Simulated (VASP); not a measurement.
Elastic constants (GPa) of a crystal from PBEsol GGA, VASP's PBE PAW potentials (set 64) in VASP:

```tsv
	xx	yy	zz	yz	xz	xy
xx	74.6	28.6	28.6	0.0	0.0	0.0
yy	28.6	74.6	28.6	0.0	0.0	0.0
zz	28.6	28.6	74.6	0.0	0.0	0.0
yz	0.0	0.0	0.0	30.7	0.0	0.0
xz	0.0	0.0	0.0	0.0	30.7	0.0
xy	0.0	0.0	0.0	0.0	0.0	30.7
```

Finite-difference elastic constants of metals are sensitive to mesh and smearing; shear constants can be off by tens of GPa.

### Question
Work out the Voigt, Reuss and Hill moduli, Young's modulus and Poisson's ratio.

### Answer
All eigenvalues are positive (smallest 30.7 GPa), so the crystal is stable. K_V = (C11+C22+C33+2(C12+C13+C23))/9 = (223.8 + 2×85.8)/9 = 43.9 GPa; G_V = (223.8 − 85.8 + 3×92.1)/15 = 27.6 GPa. From the compliances, K_R = 43.9 GPa and G_R = 27.1 GPa. Hill: K = 43.9 GPa, G = 27.3 GPa, E = 9KG/(3K+G) = 67.9 GPa, ν = (3K−2G)/(2(3K+G)) = 0.242. K/G = 1.61, below Pugh's 1.75; universal anisotropy A^U = 0.10.

### Question
With a density of 3.63 g/cm³, what are the mean sound speeds?

### Answer
v_l = √((K+4G/3)/ρ) = 4.71 km/s and v_t = √(G/ρ) = 2.75 km/s. The crystal is Mg₂Sn (antifluorite), cubic.

The compound is Mg2Sn in the antifluorite structure. It was relaxed first.
